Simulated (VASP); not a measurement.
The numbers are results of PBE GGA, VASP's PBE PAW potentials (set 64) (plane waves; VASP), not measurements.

Input for VASP

### INCAR
```
ALGO=Normal
EDIFF=1E-7
ENCUT=400
GGA=PE
IBRION=6
ISIF=2
ISMEAR=1
LASPH=T
LCHARG=F
LMAXMIX=6
LPHON_DISPERSION=T
LREAL=F
LWAVE=F
NELM=100
NFREE=2
NSW=1
POTIM=0.015
PREC=Accurate
SIGMA=0.1
SYSTEM=Ta
```

KPOINTS:
```
Automatic mesh
0
Gamma
3 3 3
0 0 0
```

File QPOINTS:
```
k-points along high-symmetry lines
13
Line-mode
Cartesian
  0.000000   0.000000   0.000000 ! GAMMA
  0.000000   0.297341   0.000000 ! H

  0.000000   0.297341   0.000000 ! H
  0.148670   0.148670   0.000000 ! N

  0.148670   0.148670   0.000000 ! N
  0.000000   0.000000   0.000000 ! GAMMA

  0.000000   0.000000   0.000000 ! GAMMA
  0.148670   0.148670   0.148670 ! P

  0.148670   0.148670   0.148670 ! P
  0.000000   0.297341   0.000000 ! H

  0.148670   0.148670   0.148670 ! P
  0.148670   0.148670   0.000000 ! N
```

File POSCAR:
```
Ta
1
   -6.7262863300     6.7262863300     6.7262863300
    6.7262863300    -6.7262863300     6.7262863300
    6.7262863300     6.7262863300    -6.7262863300
Ta
64
Direct
  0.0000000000   0.0000000000   0.0000000000
  0.0000000000   0.0000000000   0.2500000000
  0.0000000000   0.0000000000   0.5000000000
  0.0000000000   0.0000000000   0.7500000000
  0.0000000000   0.2500000000   0.0000000000
  0.0000000000   0.2500000000   0.2500000000
  0.0000000000   0.2500000000   0.5000000000
  0.0000000000   0.2500000000   0.7500000000
  0.0000000000   0.5000000000   0.0000000000
  0.0000000000   0.5000000000   0.2500000000
  0.0000000000   0.5000000000   0.5000000000
  0.0000000000   0.5000000000   0.7500000000
  0.0000000000   0.7500000000   0.0000000000
  0.0000000000   0.7500000000   0.2500000000
  0.0000000000   0.7500000000   0.5000000000
  0.0000000000   0.7500000000   0.7500000000
  0.2500000000   0.0000000000   0.0000000000
  0.2500000000   0.0000000000   0.2500000000
  0.2500000000   0.0000000000   0.5000000000
  0.2500000000   0.0000000000   0.7500000000
  0.2500000000   0.2500000000   0.0000000000
  0.2500000000   0.2500000000   0.2500000000
  0.2500000000   0.2500000000   0.5000000000
  0.2500000000   0.2500000000   0.7500000000
  0.2500000000   0.5000000000   0.0000000000
  0.2500000000   0.5000000000   0.2500000000
  0.2500000000   0.5000000000   0.5000000000
  0.2500000000   0.5000000000   0.7500000000
  0.2500000000   0.7500000000   0.0000000000
  0.2500000000   0.7500000000   0.2500000000
  0.2500000000   0.7500000000   0.5000000000
  0.2500000000   0.7500000000   0.7500000000
  0.5000000000   0.0000000000   0.0000000000
  0.5000000000   0.0000000000   0.2500000000
  0.5000000000   0.0000000000   0.5000000000
  0.5000000000   0.0000000000   0.7500000000
  0.5000000000   0.2500000000   0.0000000000
  0.5000000000   0.2500000000   0.2500000000
  0.5000000000   0.2500000000   0.5000000000
  0.5000000000   0.2500000000   0.7500000000
  0.5000000000   0.5000000000   0.0000000000
  0.5000000000   0.5000000000   0.2500000000
  0.5000000000   0.5000000000   0.5000000000
  0.5000000000   0.5000000000   0.7500000000
  0.5000000000   0.7500000000   0.0000000000
  0.5000000000   0.7500000000   0.2500000000
  0.5000000000   0.7500000000   0.5000000000
  0.5000000000   0.7500000000   0.7500000000
  0.7500000000   0.0000000000   0.0000000000
  0.7500000000   0.0000000000   0.2500000000
  0.7500000000   0.0000000000   0.5000000000
  0.7500000000   0.0000000000   0.7500000000
  0.7500000000   0.2500000000   0.0000000000
  0.7500000000   0.2500000000   0.2500000000
  0.7500000000   0.2500000000   0.5000000000
  0.7500000000   0.2500000000   0.7500000000
  0.7500000000   0.5000000000   0.0000000000
  0.7500000000   0.5000000000   0.2500000000
  0.7500000000   0.5000000000   0.5000000000
  0.7500000000   0.5000000000   0.7500000000
  0.7500000000   0.7500000000   0.0000000000
  0.7500000000   0.7500000000   0.2500000000
  0.7500000000   0.7500000000   0.5000000000
  0.7500000000   0.7500000000   0.7500000000
```

POTCAR, in this order: Ta_pv (PBE.64 set). Program: vasp_std.

Output of the run:

### OSZICAR
```
       N       E                     dE             d eps       ncg     rms          rms(c)
DAV:   1     0.708815446193E+04    0.70882E+04   -0.33398E+05  3408   0.144E+03
DAV:   2    -0.323138670117E+03   -0.74113E+04   -0.71983E+04  3464   0.480E+02
DAV:   3    -0.764391011242E+03   -0.44125E+03   -0.41111E+03  4240   0.988E+01
DAV:   4    -0.785649793308E+03   -0.21259E+02   -0.19897E+02  3936   0.171E+01
DAV:   5    -0.786649389925E+03   -0.99960E+00   -0.99109E+00  4384   0.308E+00    0.982E+01
DAV:   6    -0.761271389540E+03    0.25378E+02   -0.31901E+01  3696   0.112E+01    0.469E+01
DAV:   7    -0.754243146721E+03    0.70282E+01   -0.25123E+01  3808   0.941E+00    0.303E+00
DAV:   8    -0.754191664773E+03    0.51482E-01   -0.67041E-01  4016   0.150E+00    0.939E-01
DAV:   9    -0.754190280252E+03    0.13845E-02   -0.25766E-02  3920   0.274E-01    0.238E-01
DAV:  10    -0.754189813887E+03    0.46636E-03   -0.19734E-03  4152   0.865E-02    0.857E-02
DAV:  11    -0.754189792338E+03    0.21549E-04   -0.12506E-04  3936   0.219E-02    0.713E-03
DAV:  12    -0.754189783923E+03    0.84152E-05   -0.46859E-06  4200   0.399E-03    0.527E-03
DAV:  13    -0.754189788128E+03   -0.42050E-05   -0.40214E-07  2792   0.126E-03    0.307E-04
DAV:  14    -0.754189788064E+03    0.64145E-07   -0.23142E-08  2128   0.309E-04
   1 F= -.75418979E+03 E0= -.75415305E+03  d E =-.110218E+00
 Found     1 degrees of freedom:
       N       E                     dE             d eps       ncg     rms          rms(c)
DAV:   1    -0.754184201276E+03    0.55869E-02   -0.95969E-01  5280   0.191E+00    0.163E-01
DAV:   2    -0.754189380802E+03   -0.51795E-02   -0.57157E-02  5344   0.473E-01    0.103E-01
DAV:   3    -0.754189218947E+03    0.16186E-03   -0.25376E-03  6256   0.140E-01    0.741E-02
DAV:   4    -0.754189162420E+03    0.56527E-04   -0.37560E-04  5816   0.530E-02    0.404E-02
DAV:   5    -0.754189157548E+03    0.48717E-05   -0.11952E-04  5992   0.287E-02    0.223E-02
DAV:   6    -0.754189156780E+03    0.76772E-06   -0.30633E-05  5968   0.149E-02    0.106E-02
DAV:   7    -0.754189156542E+03    0.23842E-06   -0.89751E-06  6304   0.837E-03    0.538E-03
DAV:   8    -0.754189156313E+03    0.22874E-06   -0.23087E-06  6248   0.420E-03    0.176E-03
DAV:   9    -0.754189156269E+03    0.44252E-07   -0.49761E-07  4848   0.209E-03
   2 F= -.75418916E+03 E0= -.75415245E+03  d E =-.110121E+00
       N       E                     dE             d eps       ncg     rms          rms(c)
DAV:   1    -0.754173870204E+03    0.15286E-01   -0.29837E+00  5100   0.301E+00    0.309E-01
DAV:   2    -0.754190183343E+03   -0.16313E-01   -0.18059E-01  5302   0.850E-01    0.203E-01
DAV:   3    -0.754189340666E+03    0.84268E-03   -0.89026E-03  6226   0.272E-01    0.142E-01
DAV:   4    -0.754189194340E+03    0.14633E-03   -0.15197E-03  5936   0.105E-01    0.788E-02
DAV:   5    -0.754189159378E+03    0.34963E-04   -0.46026E-04  6040   0.590E-02    0.394E-02
DAV:   6    -0.754189159022E+03    0.35597E-06   -0.10447E-04  6008   0.265E-02    0.198E-02
DAV:   7    -0.754189156690E+03    0.23320E-05   -0.31029E-05  6224   0.162E-02    0.929E-03
DAV:   8    -0.754189156452E+03    0.23717E-06   -0.66761E-06  6192   0.682E-03    0.329E-03
DAV:   9    -0.754189156295E+03    0.15780E-06   -0.16173E-06  6176   0.376E-03    0.192E-03
DAV:  10    -0.754189156276E+03    0.19179E-07   -0.39297E-07  4608   0.187E-03
   3 F= -.75418916E+03 E0= -.75415245E+03  d E =-.110121E+00
```

### OUTCAR
```
------------------------ aborting loop because EDIFF is reached ----------------------------------------
  FORCE on cell =-STRESS in cart. coord.  units (eV):
  Direction    XX          YY          ZZ          XY          YZ          ZX
  --------------------------------------------------------------------------------------
  Total      -55.3510282    -55.3479432    -55.3479432      0.0000000      0.0000000      0.0000000
  in kB      -72.8534683    -72.8494077    -72.8494077      0.0000000      0.0000000      0.0000000
  external PRESSURE =     -72.8507612 kB  Pullay stress =       0.0000000 kB
  volume of cell :     1217.27
      direct lattice vectors                 reciprocal lattice vectors
    -6.726286330  6.726286330  6.726286330     0.000000000  0.074335224  0.074335224
     6.726286330 -6.726286330  6.726286330     0.074335224  0.000000000  0.074335224
     6.726286330  6.726286330 -6.726286330     0.074335224  0.074335224  0.000000000
 POSITION                                       TOTAL-FORCE (eV/Angst)
 -----------------------------------------------------------------------------------
     -0.01500      0.00000      0.00000         0.084612     -0.000000     -0.000000
      1.68157      1.68157     -1.68157        -0.008417     -0.003829      0.003829
      3.36314      3.36314     -3.36314         0.000065      0.000734     -0.000734
      5.04471      5.04471     -5.04471        -0.008803     -0.004840      0.004840
      1.68157     -1.68157      1.68157        -0.008417      0.003829     -0.003829
      3.36314      0.00000      0.00000         0.006857     -0.000000     -0.000000
      5.04471      1.68157     -1.68157        -0.007195     -0.000755      0.000755
      6.72629      3.36314     -3.36314         0.007971     -0.000007      0.000007
      3.36314     -3.36314      3.36314         0.000065     -0.000734      0.000734
      5.04471     -1.68157      1.68157        -0.007195      0.000755     -0.000755
      6.72629      0.00000      0.00000         0.015472     -0.000000     -0.000000
      8.40786      1.68157     -1.68157        -0.007299      0.000823     -0.000823
      5.04471     -5.04471      5.04471        -0.008803      0.004840     -0.004840
      6.72629     -3.36314      3.36314         0.007971      0.000007     -0.000007
      8.40786     -1.68157      1.68157        -0.007299     -0.000823      0.000823
     10.08943      0.00000      0.00000         0.006281     -0.000000     -0.000000
     -1.68157      1.68157      1.68157        -0.008803      0.004840      0.004840
      0.00000      3.36314      0.00000        -0.001215      0.000077     -0.000000
      1.68157      5.04471     -1.68157         0.000659     -0.000708     -0.000952
      3.36314      6.72629     -3.36314        -0.003351      0.000000      0.003502
      0.00000      0.00000      3.36314        -0.001215     -0.000000      0.000077
      1.68157      1.68157      1.68157        -0.008417     -0.003829     -0.003829
      3.36314      3.36314      0.00000        -0.003188     -0.003185     -0.000000
      5.04471      5.04471     -1.68157         0.000652      0.001046      0.000881
      1.68157     -1.68157      5.04471         0.000659     -0.000952     -0.000708
      3.36314      0.00000      3.36314        -0.003188     -0.000000     -0.003185
      5.04471      1.68157      1.68157        -0.007195     -0.000755     -0.000755
      6.72629      3.36314      0.00000         0.001097      0.000058     -0.000000
      3.36314     -3.36314      6.72629        -0.003351      0.003502      0.000000
      5.04471     -1.68157      5.04471         0.000652      0.000881      0.001046
      6.72629      0.00000      3.36314         0.001097     -0.000000      0.000058
      8.40786      1.68157      1.68157        -0.007299      0.000823      0.000823
     -3.36314      3.36314      3.36314         0.000065     -0.000734     -0.000734
     -1.68157      5.04471      1.68157         0.000652      0.000881     -0.001046
      0.00000      6.72629      0.00000         0.000332     -0.000000     -0.000000
      1.68157      8.40786     -1.68157         0.000659      0.000708     -0.000952
     -1.68157      1.68157      5.04471         0.000652     -0.001046      0.000881
      0.00000      3.36314      3.36314         0.007971      0.000007      0.000007
      1.68157      5.04471      1.68157         0.000659     -0.000708      0.000952
      3.36314      6.72629      0.00000        -0.001518     -0.000000     -0.000000
      0.00000      0.00000      6.72629         0.000332     -0.000000      0.000000
      1.68157      1.68157      5.04471         0.000659      0.000952     -0.000708
      3.36314      3.36314      3.36314         0.000065      0.000734      0.000734
      5.04471      5.04471      1.68157         0.000652      0.001046     -0.000881
      1.68157     -1.68157      8.40786         0.000659     -0.000952      0.000708
      3.36314      0.00000      6.72629        -0.001518     -0.000000     -0.000000
      5.04471      1.68157      5.04471         0.000652     -0.000881      0.001046
      6.72629      3.36314      3.36314         0.007971     -0.000007     -0.000007
     -5.04471      5.04471      5.04471        -0.008417      0.003829      0.003829
     -3.36314      6.72629      3.36314        -0.003188      0.000000      0.003185
     -1.68157      8.40786      1.68157         0.000652     -0.000881     -0.001046
      0.00000     10.08943      0.00000        -0.001215     -0.000077      0.000000
     -3.36314      3.36314      6.72629        -0.003188      0.003185      0.000000
     -1.68157      5.04471      5.04471        -0.007195      0.000755      0.000755
      0.00000      6.72629      3.36314         0.001097     -0.000000     -0.000058
      1.68157      8.40786      1.68157         0.000659      0.000708      0.000952
     -1.68157      1.68157      8.40786         0.000652     -0.001046     -0.000881
      0.00000      3.36314      6.72629         0.001097     -0.000058      0.000000
      1.68157      5.04471      5.04471        -0.007299     -0.000823     -0.000823
      3.36314      6.72629      3.36314        -0.003351     -0.000000     -0.003502
      0.00000      0.00000     10.08943        -0.001215     -0.000000     -0.000077
      1.68157      1.68157      8.40786         0.000659      0.000952      0.000708
      3.36314      3.36314      6.72629        -0.003351     -0.003502     -0.000000
      5.04471      5.04471      5.04471        -0.008803     -0.004840     -0.004840
 -----------------------------------------------------------------------------------
    total drift:                               -0.000087     -0.000000     -0.000000
  FREE ENERGIE OF THE ION-ELECTRON SYSTEM (eV)
  ---------------------------------------------------
  free  energy   TOTEN  =      -754.1891562755 eV

  energy  without entropy=     -754.0790357371  energy(sigma->0) =     -754.15244943
```
(Selected blocks of OUTCAR.)

The cell is a 4×4×4 supercell, built from Ta (bcc) stretched to 1.04 times its volume, as one point of a series of phonons against volume. Hence the negative pressure. The OUTCAR blocks are for the last step, with one atom displaced by 0.015 Å.
